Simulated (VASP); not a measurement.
Computed with PBEsol GGA, VASP's PBE PAW potentials (set 64) (plane waves; VASP).

VASP ran on this input.

File KPOINTS:
```
Automatic
0
Gamma
 13 13 13
```

### INCAR
```
! general
SYSTEM  = Ta
PREC    = Accurate
ENCUT   = 400
LREAL   = .False.
LASPH   = .True.   ! aspherical one-centre terms

! electronic loop
EDIFF   = 1E-6   ! SCF stop (eV)
NELM    = 100   ! most electronic steps
ALGO    = Normal   ! blocked Davidson
LMAXMIX = 6   ! l cut-off of mixed one-centre charges

! smearing
ISMEAR  = 1   ! Methfessel-Paxton
SIGMA   = 0.1

! functional
GGA     = PS

! ions
IBRION  = 2   ! conjugate gradients
NSW     = 60   ! most ionic steps
ISIF    = 3   ! ions, shape and volume
EDIFFG  = -0.01

! output
LWAVE   = .False.
LCHARG  = .False.
```

**POSCAR**
```
Ta
1.0
  0.0000000000   2.1100000000   2.1100000000
  2.1100000000   0.0000000000   2.1100000000
  2.1100000000   2.1100000000   0.0000000000
Ta
1
Direct
  0.0000000000   0.0000000000   0.0000000000
```

POTCAR, in this order: Ta_pv (PBE.64 set). Program: vasp_std.

Energy and stress use the plane-wave basis of the starting cell. Unless said otherwise, spin-orbit coupling is left out, though it shifts the bands of the heavy elements here.

Problem. What does the run give for the energy per atom (σ→0), volume per atom, band gap (on the k-mesh)?

Solution. 
```json
{
 "energy per atom (σ→0)": "-12.292 eV/atom",
 "band gap (on the k-mesh)": "none (metal, semimetal or under 0.01 eV)",
 "volume_per_atom": "18.21 Å^3/atom"
}
```

OSZICAR:
```
...
DAV:   6    -0.122913673450E+02    0.51591E-06   -0.24084E-06  1546   0.187E-02
   3 F= -.12291367E+02 E0= -.12291624E+02  d E =-.110328E-01
       N       E                     dE             d eps       ncg     rms          rms(c)
DAV:   1    -0.122914207103E+02   -0.52849E-04   -0.14799E-03  1534   0.563E-01    0.585E-02
DAV:   2    -0.122913842035E+02    0.36507E-04   -0.51258E-05  1537   0.899E-02    0.198E-02
DAV:   3    -0.122913764239E+02    0.77796E-05   -0.27110E-05  1601   0.628E-02    0.762E-03
DAV:   4    -0.122913769652E+02   -0.54136E-06   -0.27593E-07   787   0.615E-03
   4 F= -.12291377E+02 E0= -.12291634E+02  d E =-.110424E-01
```

The structure comes from a measured Ta entry (Fm-3m) of the Crystallography Open Database, whose conditions weren't checked. This run relaxes it. It is face-centred cubic, whereas tantalum's stable phase is body-centred cubic, so the energy and volume aren't those of ordinary tantalum. Symmetry was kept, so distortions that lower it aren't found.
